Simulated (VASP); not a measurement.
Here is a VASP 6.6.1 calculation.

The input INCAR:

```
SYSTEM = NbSiIr
PREC = Accurate
ENCUT = 520
EDIFF = 1E-7
ISMEAR = -1
SIGMA = 0.1
LREAL = .FALSE.
LASPH = .TRUE.
NELM = 100
ALGO = Fast
ISIF = 2
LWAVE = .FALSE.
LCHARG = .FALSE.
GGA = PE
NBANDS = 64
```

Contents of KPOINTS:

```
Automatic mesh
0
G
  4 2 1
  0 0 0
```

The input POSCAR:

```
NbSiIr
1.0
    3.8391900000      0.0000000000      0.0000000000
   -0.3265100000      7.5004020000      0.0000000000
    0.0000000000      0.0000000000     16.9736970000
Si Nb Ir
4 4 4
Direct
    0.2198172921      0.3637479698      0.2545208625
    0.6741665271      0.8702777531      0.2797611504
    0.2468970024      0.1644038546      0.0490051166
    0.7285814267      0.6606061915      0.0787400058
    0.2521259614      0.6473843669      0.3413219878
    0.6937946349      0.1588509523      0.1725801986
    0.2306513171      0.8364375669      0.1547506710
    0.6811860133      0.3546523240      0.3510744300
    0.2378337886      0.4398980215      0.1089515737
    0.7186924408      0.9448036252      0.0263374561
    0.1645891868      0.0405964907      0.3024702868
    0.8033584316      0.5605820861      0.2211635450
```

Potentials or basis: VASP PAW PBE potentials, release 64 (Si, Nb_sv, Ir).

The run is started by

```bash
$ cat potpaw_PBE.64/Si/POTCAR potpaw_PBE.64/Nb_sv/POTCAR potpaw_PBE.64/Ir/POTCAR > POTCAR
$ mpirun -np 1 vasp_std > vasp.out
```

Q: Estimate the largest force.

A: 2.555 eV/Å.

Q: Estimate the band gap on the k mesh.

A: None (metal or under the smearing width).

Forces in eV/Å, atoms in the order of the input:
```
Si   0.458 -1.162 -1.305
Si   0.242 -0.352 -0.395
Si  -0.487 -1.888 -0.410
Si  -0.066 -1.809 -0.179
Nb  -0.756 -0.227 -0.181
Nb   0.315  0.284  0.112
Nb   0.093  0.380 -0.076
Nb   0.747 -0.387  0.940
Ir   0.456  0.597  0.851
Ir   0.130  1.594  1.992
Ir   0.947  1.653 -0.809
Ir  -2.078  1.317 -0.540
```

Caveat: the k mesh is coarse (spacing up to 0.42 Å⁻¹), so the values aren't converged. The run has no spin-orbit coupling, so splittings on Ir are missing.

The PBE single point behind this (12 atoms in its input) took 16 min of wall time on one MPI rank of Intel Xeon Platinum 8559C (Emerald Rapids). The host was shared with other jobs, which can slow a run.
